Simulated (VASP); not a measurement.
Method: LDA (Ceperley-Alder, Perdew-Zunger), VASP's LDA PAW potentials (set 64) (plane waves; VASP).

Input for VASP

POSCAR:
```
SnS2
1
    1.8194164546    -3.1513220131    -0.0000000000
    1.8194164546     3.1513220131    -0.0000000000
   -0.0000000000    -0.0000000000     5.7620466272
Sn S
1 2
Direct
  0.0000000000   0.0000000000   0.0000000000
  0.3333330000   0.6666670000   0.2536387633
  0.6666670000   0.3333330000   0.7463612367
```

INCAR:
```
# general
SYSTEM  = SnS2
PREC    = Accurate
ENCUT   = 400
LREAL   = F
LASPH   = T

# electronic loop
EDIFF   = 1E-6
NELM    = 100
ALGO    = Normal
LMAXMIX = 4

# smearing
ISMEAR  = 0
SIGMA   = 0.05

# ions
IBRION  = 2
NSW     = 60
ISIF    = 3
EDIFFG  = -0.02

# output
LWAVE   = F
LCHARG  = F
```

### KPOINTS
```
Automatic mesh
0
G
  6 6 4
```

POTCAR, in this order: Sn_d S (LDA.64 set). Program: vasp_std.

Output

File OUTCAR:
```
 ion  position               nearest neighbor table
   1  0.000  0.000  0.000-   2 2.56   3 2.56   3 2.56   2 2.56   3 2.56   2 2.56
   2  0.333  0.667  0.254-   1 2.56   1 2.56   1 2.56
   3  0.667  0.333  0.746-   1 2.56   1 2.56   1 2.56
  LATTYP: Found a hexagonal cell.
 ALAT       =     3.6388331461
 C/A-ratio  =     1.5834874521
 Subroutine PRICEL returns:
 Original cell was already a primitive cell.
 Subroutine GETGRP returns: Found 12 space group operations
The static configuration has the point symmetry D_3d.
The dynamic configuration has the point symmetry D_3d.
 Subroutine INISYM returns: Found 12 space group operations
 Subroutine IBZKPT returns following result:
 Found     24 irreducible k-points:

 Following reciprocal coordinates:
            Coordinates               Weight
  0.000000  0.000000  0.000000      1.000000
  0.166667  0.000000  0.000000      6.000000
  0.333333  0.000000  0.000000      6.000000
  0.500000  0.000000  0.000000      3.000000
  0.166667  0.166667  0.000000      6.000000
  0.333333  0.166667  0.000000     12.000000
  0.333333  0.333333  0.000000      2.000000
  0.000000  0.000000  0.250000      2.000000
  0.166667  0.000000  0.250000      6.000000
  0.000000  0.166667  0.250000      6.000000
  0.333333  0.000000  0.250000      6.000000
  0.000000  0.333333  0.250000      6.000000
  0.500000  0.000000  0.250000      6.000000
  0.166667  0.166667  0.250000     12.000000
  0.333333  0.166667  0.250000     12.000000
 -0.166667  0.500000  0.250000     12.000000
  0.333333  0.333333  0.250000      4.000000
  0.000000  0.000000  0.500000      1.000000
  0.166667  0.000000  0.500000      6.000000
  0.333333  0.000000  0.500000      6.000000
  0.500000  0.000000  0.500000      3.000000
  0.166667  0.166667  0.500000      6.000000
  0.333333  0.166667  0.500000     12.000000
  0.333333  0.333333  0.500000      2.000000
   k-points           NKPTS =     24   k-points in BZ     NKDIM =     24   number of bands    NBANDS=     17
   number of dos      NEDOS =    301   number of ions     NIONS =      3
   total plane-waves  NPLWV =  23040
   dimension x,y,z NGX =    24 NGY =   24 NGZ =   40
   dimension x,y,z NGXF=    48 NGYF=   48 NGZF=   80
   ions per type =               1   2
   PREC   = accura    normal or accurate (medium, high low for compatibility)
   ISTART =      0    job   : 0-new  1-cont  2-samecut
   ICHARG =      2    charge: 1-file 2-atom 10-const
   ISPIN  =      1    spin polarized calculation?
   LNONCOLLINEAR =      F non collinear calculations
   LSORBIT =      F    spin-orbit coupling
   INIWAV =      1    electr: 0-lowe 1-rand  2-diag
   ENCUT  =  400.0 eV  29.40 Ry    5.42 a.u.   5.93  5.93  9.40*2*pi/ulx,y,z
   NELM   =    100;   NELMIN=  2; NELMDL= -5     # of ELM steps
   EDIFF  = 0.1E-05   stopping-criterion for ELM
   LREAL  =      F    real-space projection
   NLSPLINE    = F    spline interpolate recip. space projectors
   LMAXMIX     =    4 max onsite mixed and CHGCAR
   VOSKOWN=      0    Vosko Wilk Nusair interpolation
   EDIFFG = -.2E-01   stopping-criterion for IOM
   NSW    =     60    number of steps for IOM
   NBLOCK =      1;   KBLOCK =     60    inner block; outer block
   IBRION =      2    ionic relax: 0-MD 1-quasi-New 2-CG
   NFREE  =      1    steps in history (QN), initial steepest desc. (CG)
   ISIF   =      3    stress and relaxation
   ISYM   =      2    0-nonsym 1-usesym 2-fastsym
   TEIN   =    0.0    initial temperature
   TEBEG  =    0.0;   TEEND  =   0.0 temperature during run
   SMASS  =  -3.00    Nose mass-parameter (am)
   PSTRESS=    0.0 pullay stress
   NELECT =      26.0000    total number of electrons
   EFERMI =   0.00;   METHOD = LEGACY
...
```

OSZICAR:
```
       N       E                     dE             d eps       ncg     rms          rms(c)
DAV:   1     0.176077872962E+03    0.17608E+03   -0.11196E+04   824   0.155E+03
DAV:   2     0.213888855275E+01   -0.17394E+03   -0.17115E+03   883   0.369E+02
DAV:   3    -0.151602067733E+02   -0.17299E+02   -0.17029E+02  1122   0.114E+02
DAV:   4    -0.155773597694E+02   -0.41715E+00   -0.41673E+00   993   0.194E+01
DAV:   5    -0.155907146329E+02   -0.13355E-01   -0.13354E-01  1295   0.324E+00    0.881E+00
DAV:   6    -0.151154022311E+02    0.47531E+00   -0.11191E+00  1205   0.121E+01    0.621E+00
DAV:   7    -0.150696141304E+02    0.45788E-01   -0.27485E-01  1107   0.361E+00    0.176E+00
DAV:   8    -0.150647738743E+02    0.48403E-02   -0.26023E-02  1060   0.174E+00    0.595E-01
DAV:   9    -0.150644029575E+02    0.37092E-03   -0.18757E-03  1008   0.355E-01    0.137E-01
DAV:  10    -0.150643958468E+02    0.71107E-05   -0.29090E-04  1166   0.139E-01    0.703E-02
DAV:  11    -0.150643963797E+02   -0.53288E-06   -0.27667E-05   957   0.353E-02    0.114E-02
DAV:  12    -0.150643959679E+02    0.41180E-06   -0.20352E-06   828   0.119E-02
   1 F= -.15064396E+02 E0= -.15064396E+02  d E =-.150644E+02
       N       E                     dE             d eps       ncg     rms          rms(c)
DAV:   1    -0.150680216305E+02   -0.36253E-02   -0.86715E-02  1046   0.464E+00    0.338E-01
DAV:   2    -0.150654944537E+02    0.25272E-02   -0.55408E-03  1063   0.123E+00    0.153E-01
DAV:   3    -0.150648212751E+02    0.67318E-03   -0.21988E-03  1065   0.769E-01    0.414E-02
DAV:   4    -0.150648078856E+02    0.13390E-04   -0.13609E-04   905   0.111E-01    0.220E-02
DAV:   5    -0.150647997354E+02    0.81502E-05   -0.89275E-06  1274   0.460E-02    0.953E-03
DAV:   6    -0.150647993246E+02    0.41078E-06   -0.86742E-07   502   0.116E-02
   2 F= -.15064799E+02 E0= -.15064799E+02  d E =-.403357E-03
       N       E                     dE             d eps       ncg     rms          rms(c)
DAV:   1    -0.150649311135E+02   -0.13138E-03   -0.30735E-03  1044   0.875E-01    0.630E-02
DAV:   2    -0.150648421718E+02    0.88942E-04   -0.19406E-04  1055   0.230E-01    0.285E-02
DAV:   3    -0.150648184862E+02    0.23686E-04   -0.77631E-05  1063   0.144E-01    0.777E-03
DAV:   4    -0.150648180253E+02    0.46096E-06   -0.48286E-06   809   0.208E-02
   3 F= -.15064818E+02 E0= -.15064818E+02  d E =-.422057E-03
       N       E                     dE             d eps       ncg     rms          rms(c)
DAV:   1    -0.150650016023E+02   -0.18312E-03   -0.32901E-02   823   0.105E+00    0.834E-02
DAV:   2    -0.150651147417E+02   -0.11314E-03   -0.19223E-03  1083   0.303E-01    0.278E-02
DAV:   3    -0.150651016595E+02    0.13082E-04   -0.34725E-05  1012   0.727E-02    0.200E-02
DAV:   4    -0.150650975606E+02    0.40989E-05   -0.13694E-05  1123   0.424E-02    0.819E-03
DAV:   5    -0.150650973040E+02    0.25662E-06   -0.14941E-06   567   0.137E-02
   4 F= -.15065097E+02 E0= -.15065097E+02  d E =-.279279E-03
       N       E                     dE             d eps       ncg     rms          rms(c)
DAV:   1    -0.150651066337E+02   -0.90731E-05   -0.12192E-03   827   0.204E-01    0.169E-02
DAV:   2    -0.150651109655E+02   -0.43318E-05   -0.72804E-05  1106   0.585E-02    0.508E-03
DAV:   3    -0.150651105009E+02    0.46458E-06   -0.12450E-06   737   0.141E-02
   5 F= -.15065111E+02 E0= -.15065111E+02  d E =-.292476E-03
       N       E                     dE             d eps       ncg     rms          rms(c)
DAV:   1    -0.150665410887E+02   -0.14301E-02   -0.63997E-02  1001   0.296E+00    0.208E-01
DAV:   2    -0.150656419868E+02    0.89910E-03   -0.39457E-03  1035   0.878E-01    0.107E-01
DAV:   3    -0.150653421603E+02    0.29983E-03   -0.68677E-04  1027   0.401E-01    0.412E-02
DAV:   4    -0.150653179807E+02    0.24180E-04   -0.81818E-05  1257   0.968E-02    0.179E-02
DAV:   5    -0.150653142880E+02    0.36927E-05   -0.49954E-06   966   0.284E-02    0.639E-03
DAV:   6    -0.150653139099E+02    0.37806E-06   -0.10991E-06   489   0.114E-02
   6 F= -.15065314E+02 E0= -.15065314E+02  d E =-.203409E-03
       N       E                     dE             d eps       ncg     rms          rms(c)
DAV:   1    -0.150713214290E+02   -0.60071E-02   -0.29895E-01  1001   0.639E+00    0.451E-01
DAV:   2    -0.150671120925E+02    0.42093E-02   -0.18504E-02  1032   0.190E+00    0.233E-01
DAV:   3    -0.150657120202E+02    0.14001E-02   -0.32277E-03  1030   0.868E-01    0.887E-02
DAV:   4    -0.150656019354E+02    0.11008E-03   -0.37423E-04  1244   0.206E-01    0.391E-02
DAV:   5    -0.150655854375E+02    0.16498E-04   -0.24149E-05  1220   0.593E-02    0.149E-02
DAV:   6    -0.150655832730E+02    0.21645E-05   -0.42786E-06   895   0.232E-02    0.261E-03
DAV:   7    -0.150655832555E+02    0.17523E-07   -0.48152E-07   451   0.714E-03
   7 F= -.15065583E+02 E0= -.15065583E+02  d E =-.472755E-03
       N       E                     dE             d eps       ncg     rms          rms(c)
DAV:   1    -0.150665768016E+02   -0.99353E-03   -0.66489E-02   820   0.175E+00    0.205E-01
DAV:   2    -0.150661205983E+02    0.45620E-03   -0.46801E-03   892   0.794E-01    0.104E-01
DAV:   3    -0.150658619426E+02    0.25866E-03   -0.45747E-04  1109   0.251E-01    0.551E-02
DAV:   4    -0.150658102654E+02    0.51677E-04   -0.11951E-04  1183   0.138E-01    0.165E-02
DAV:   5    -0.150658076047E+02    0.26606E-05   -0.18154E-05  1229   0.432E-02    0.847E-03
DAV:   6    -0.150658074998E+02    0.10497E-06   -0.19936E-06   657   0.117E-02
   8 F= -.15065807E+02 E0= -.15065807E+02  d E =-.224244E-03
```

### OUTCAR
```
------------------------ aborting loop because EDIFF is reached ----------------------------------------
  FORCE on cell =-STRESS in cart. coord.  units (eV):
  Direction    XX          YY          ZZ          XY          YZ          ZX
  --------------------------------------------------------------------------------------
  Total        0.0214361      0.0214361     -0.0523274      0.0000000      0.0000000      0.0000000
  in kB        0.5267414      0.5267415     -1.2858223      0.0000000      0.0000000      0.0000000
  external PRESSURE =      -0.0774465 kB  Pullay stress =       0.0000000 kB
  volume of cell :       65.20
      direct lattice vectors                 reciprocal lattice vectors
     1.815586277 -3.144687950  0.000000000     0.275393137 -0.158998288  0.000000000
     1.815586277  3.144687950 -0.000000000     0.275393137  0.158998288 -0.000000000
     0.000000000  0.000000000  5.709978281    -0.000000000  0.000000000  0.175132015
  FREE ENERGIE OF THE ION-ELECTRON SYSTEM (eV)
  ---------------------------------------------------
  free  energy   TOTEN  =       -15.0658074998 eV

  energy  without entropy=      -15.0658074998  energy(sigma->0) =      -15.06580750

 reached required accuracy - stopping structural energy minimisation
```
(Selected blocks of OUTCAR.)

CONTCAR:
```
SnS2
   1.00000000000000
     1.8155862772742954   -3.1446879496295992    0.0000000000000000
     1.8155862772742954    3.1446879496295992   -0.0000000000000000
     0.0000000000000000    0.0000000000000001    5.7099782810692483
  Sn              S
     1     2
Direct
     0.0000000000000000    1.0000000000000000    0.0000000000000000
     0.3333330000000032    0.6666669999999968    0.2570227283541331
     0.6666669999999968    0.3333330000000032    0.7429772716458667
```

OUTCAR:
```
 val. band max:        5.1834608073   @ k =   0.0000   0.0000   0.0000

 cond. band min:       6.3628788000   @ k =   0.5000   0.0000   0.2500


 Fermi energy:         5.4146398672

 k-point     1 :       0.0000    0.0000    0.0000
  band No.  band energies     occupation
      1     -15.8748      2.00000
      2     -15.8748      2.00000
      3     -15.8248      2.00000
      4     -15.7955      2.00000
      5     -15.7955      2.00000
      6      -8.9350      2.00000
      7      -6.6841      2.00000
      8      -0.8881      2.00000
      9       4.3668      2.00000
     10       4.3668      2.00000
     11       4.6234      2.00000
     12       4.6234      2.00000
     13       5.1835      2.00000
     14       6.8230      0.00000
     15       8.4797      0.00000
     16      10.3698      0.00000
     17      10.3699      0.00000

 k-point     2 :       0.1667    0.0000    0.0000
  band No.  band energies     occupation
      1     -15.8938      2.00000
      2     -15.8590      2.00000
      3     -15.8138      2.00000
      4     -15.8038      2.00000
      5     -15.7931      2.00000
      6      -8.6151      2.00000
      7      -6.4711      2.00000
      8      -0.7923      2.00000
      9       2.3715      2.00000
     10       3.5437      2.00000
     11       3.5534      2.00000
     12       4.9170      2.00000
     13       5.1153      2.00000
     14       7.8714      0.00000
     15       9.3355      0.00000
     16      10.3817      0.00000
     17      10.8251      0.00000

 k-point     3 :       0.3333    0.0000    0.0000
  band No.  band energies     occupation
      1     -15.9376      2.00000
      2     -15.8412      2.00000
      3     -15.8289      2.00000
      4     -15.7771      2.00000
      5     -15.7740      2.00000
      6      -7.7341      2.00000
      7      -6.1028      2.00000
      8      -1.2714      2.00000
      9       0.9252      2.00000
     10       2.1287      2.00000
     11       2.6902      2.00000
...
```

Unless said otherwise, spin-orbit coupling is left out, though it shifts the bands of the heavy elements here.

The compound is SnS2 in the 1T layered structure. This run relaxes it. Symmetry was kept, so distortions that lower it aren't found. The start is the result of an earlier pass.
